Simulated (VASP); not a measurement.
# CrW (P-6m2) in VASP: single point with PBE

Aim: the single point of CrW with PBE.

All numbers are computed with VASP 6.6.1; they aren't measurements. Logs are shortened: lines on timing, memory, paths and dates and some standing lists are left out, and cuts for length are marked.

**1. The cell of the first run**

It takes space group P-6m2 (No. 187, hexagonal). Conventional cell: a = 2.691 Å, b = 2.691 Å, c = 4.571 Å, α = 90.00°, β = 90.00°, γ = 120.00°. Cr (site symmetry -6m2) has 6 Cr at 2.69 Å and 6 W at 2.76 Å within 3.5 Å. W (site symmetry -6m2) has 6 W at 2.69 Å and 6 Cr at 2.76 Å within 3.5 Å.

The cell was generated, and may not be a known phase.

**2. Single point, PBE, collinear spin, ferromagnetic start**

The input, INCAR:

```
SYSTEM = CrW
PREC = Accurate
ENCUT = 500
EDIFF = 1E-6
ISMEAR = 0
SIGMA = 0.1
LREAL = .FALSE.
LASPH = .TRUE.
NELM = 200
ALGO = Normal
ISIF = 2
LWAVE = .FALSE.
LCHARG = .FALSE.
ISPIN = 2
MAGMOM = 3 0
LORBIT = 11
LMAXMIX = 4
GGA = PE
NBANDS = 24
GGA_COMPAT = .FALSE.
```

The input, KPOINTS:

```
Automatic mesh
0
G
  6 6 4
  0 0 0
```

The input, POSCAR:

```
CrW
1.0
    2.6913646800      0.0000000000      0.0000000000
   -1.3456823400      2.3307901800      0.0000000000
    0.0000000000      0.0000000000      4.5708311000
Cr W
1 1
Direct
    0.0000000000      0.0000000000      0.0000000000
    0.3333333300      0.6666666700      0.5000000000
```

Potentials or basis: VASP PAW PBE potentials, release 64 (Cr_pv, W_sv).

Run with:

```bash
$ cat potpaw_PBE.64/Cr_pv/POTCAR potpaw_PBE.64/W_sv/POTCAR > POTCAR
$ mpirun -np 1 vasp_std > vasp.out
```

OUTCAR:

```text
SYSTEM = CrW
   PREC = Accurate
   ENCUT = 500
   EDIFF = 1E-6
   ISMEAR = 0
   LREAL = .FALSE.
   LASPH = .TRUE.
   NELM = 200
   ISIF = 2
   ISPIN = 2
   LORBIT = 11
   GGA = PE

 ion  position               nearest neighbor table
   1  0.000  0.000  0.000-   2 2.76   2 2.76   2 2.76   2 2.76   2 2.76   2 2.76
   2  0.333  0.667  0.500-   1 2.76   1 2.76   1 2.76   1 2.76   1 2.76   1 2.76

  LATTYP: Found a hexagonal cell.
 ALAT       =     2.6913646800
 C/A-ratio  =     1.6983321264

  Lattice vectors:

 A1 = (   2.6913646800,   0.0000000000,   0.0000000000)
 A2 = (  -1.3456823400,   2.3307901800,   0.0000000000)
 A3 = (   0.0000000000,   0.0000000000,   4.5708311000)

Analysis of symmetry for initial positions (statically):
=====================================================================
 Subroutine PRICEL returns:
 Original cell was already a primitive cell.

 Routine SETGRP: Setting up the symmetry group for a
 hexagonal supercell.

 Subroutine GETGRP returns: Found 12 space group operations
 (whereof 12 operations were pure point group operations)
 out of a pool of 24 trial point group operations.

The static configuration has the point symmetry D_3h.

Analysis of symmetry for dynamics (positions and initial velocities):
=====================================================================
 Subroutine PRICEL returns:
 Original cell was already a primitive cell.

 Routine SETGRP: Setting up the symmetry group for a
 hexagonal supercell.

 Subroutine GETGRP returns: Found 12 space group operations
 (whereof 12 operations were pure point group operations)
 out of a pool of 24 trial point group operations.

The dynamic configuration has the point symmetry D_3h.

Analysis of structural, dynamic, and magnetic symmetry:
=====================================================================
 Subroutine PRICEL returns:
 Original cell was already a primitive cell.

 Routine SETGRP: Setting up the symmetry group for a
 hexagonal supercell.

 Subroutine GETGRP returns: Found 12 space group operations
 (whereof 12 operations were pure point group operations)
 out of a pool of 24 trial point group operations.

The overall configuration has the point symmetry D_3h.

 Subroutine INISYM returns: Found 12 space group operations
 (whereof 12 operations are pure point group operations),
 and found     1 'primitive' translations

----------------------------------------------------------------------------------------

                                     Primitive cell

  volume of cell :      28.6729

[... 107 lines left out ...]
  Thomas-Fermi vector in A             =   2.684160
   LORBIT       =     11    0 simple, 1 ext, 2 COOP (PROOUT), +10 PAW based schemes
   GGA     = PE    functional components
   LHFCALC =     F    Hartree Fock is set to
   AEXX    =    0.0000 exact exchange contribution
   IVDW    =     0    specifies the selected vdW correction
   LEPSILON=     F    determine dielectric tensor
   LRPA    =     F    only Hartree local field effects (RPA)
 spin polarized calculation
 Gauss-broadening in eV      SIGMA  =   0.10
  energy-cutoff  :      500.00
  volume of cell :       28.67
 maximum number of plane-waves:       756
 NGX is ok and might be reduce to    20
   NGX =  9   NGY =  9   NGZ = 17

 number of electron      26.0000004 magnetization       0.8656271

 Free energy of the ion-electron system (eV)
  ---------------------------------------------------
  ext. energy  EPLUGINS =         0.00000000
  ---------------------------------------------------
  free energy    TOTEN  =       -21.29164415 eV

  energy without entropy =      -21.27617046  energy(sigma->0) =      -21.28390730

 E-fermi :  10.2929     XC(G=0): -13.3562

 val. band max:       10.2538466248   @ k =   0.3333   0.0000   0.2500
 cond. band min:      10.3057003708   @ k =   0.1667   0.0000   0.5000
 fundamental gap:      0.0518537460
 Fermi energy:        10.2929093951

 spin component 1

 k-point     1 :       0.0000    0.0000    0.0000
  band No.  band energies     occupation
      1     -63.3298      1.00000
      2     -32.8928      1.00000
      3     -32.6926      1.00000
      4     -32.6926      1.00000
      5     -27.5819      1.00000
      6     -26.8193      1.00000
[... 556 lines left out ...]
     23      22.3503      0.00000
     24      22.6350      0.00000
 Fermi energy:        10.2929093951

 spin component 2

 k-point     1 :       0.0000    0.0000    0.0000
  band No.  band energies     occupation
      1     -63.3389      1.00000
      2     -32.0911      1.00000
      3     -31.8353      1.00000
      4     -31.8353      1.00000
      5     -27.5985      1.00000
      6     -26.8252      1.00000
[... 556 lines left out ...]
     23      22.5088      0.00000
     24      22.9989      0.00000

------------------------ aborting loop because EDIFF is reached ----------------------------------------

  FORCE on cell =-STRESS in cart. coord.  units (eV):
  Direction    XX          YY          ZZ          XY          YZ          ZX
  --------------------------------------------------------------------------------------
  -------------------------------------------------------------------------------------
  Total        0.9783282      0.9783282      0.1700114     -0.0000000      0.0000000      0.0000000
  in kB       54.6668781     54.6668779      9.4998686     -0.0000000      0.0000000      0.0000000
  external PRESSURE =      39.6112082 kB  Pullay stress =       0.0000000 kB

 VOLUME and BASIS-vectors are now :
 -----------------------------------------------------------------------------
  energy-cutoff  :      500.00
  volume of cell :       28.67
      direct lattice vectors                 reciprocal lattice vectors
     2.691364680  0.000000000  0.000000000     0.371558714  0.214519524  0.000000000
    -1.345682340  2.330790180  0.000000000     0.000000000  0.429039048  0.000000000
     0.000000000  0.000000000  4.570831100     0.000000000  0.000000000  0.218778594

 POSITION                                       TOTAL-FORCE (eV/Angst)
 -----------------------------------------------------------------------------------
      0.00000      0.00000      0.00000        -0.000000      0.000000      0.000000
     -0.00000      1.55386      2.28542         0.000000     -0.000000      0.000000
 -----------------------------------------------------------------------------------
    total drift:                                0.000013     -0.000007     -0.000000

  FREE ENERGIE OF THE ION-ELECTRON SYSTEM (eV)
  ---------------------------------------------------
  free  energy   TOTEN  =       -21.2916441536 eV

  energy  without entropy=      -21.2761704560  energy(sigma->0) =      -21.28390730

 total charge

# of ion       s       p       d       tot
------------------------------------------
    1        0.385   6.329   4.118  10.832
    2        2.441   6.321   3.433  12.195
--------------------------------------------------
tot          2.826  12.650   7.551  23.027

 magnetization (x)

# of ion       s       p       d       tot
------------------------------------------
    1        0.008   0.019   0.817   0.844
    2       -0.004  -0.006  -0.015  -0.026
--------------------------------------------------
tot          0.004   0.013   0.802   0.819
```

stdout:

```text
POSCAR found type information on POSCAR CrW
 POSCAR found :  2 types and       2 ions
 scaLAPACK will be used
 LDA part: xc-table for (Slater+PW92), standard interpolation
 POSCAR, INCAR and KPOINTS ok, starting setup
 FFT: planning ... GRIDC
 FFT: planning ... GRID_SOFT
 FFT: planning ... GRID
 WAVECAR not read
 entering main loop
```

It took 30 s on 1 thread of Intel Xeon (Emerald Rapids), shared host; peak memory 0.16 GiB.

What came out:

```yaml
Free_energy: -21.2916 eV
Pressure: 4.0 GPa
Net_moment: 0.87 μB per cell
Site_moments: Cr +0.84; W -0.03 μB
Valence_electrons_inside_the_program's_atomic_spheres: Cr 10.83; W 12.20
```

Caveat: the k points lie up to 0.45 Å⁻¹ apart; an empty level that is flat over the whole mesh can mark a ghost state of the potentials, or a narrow d or f band; spin-orbit coupling is left out, which moves the levels of the heavy elements.
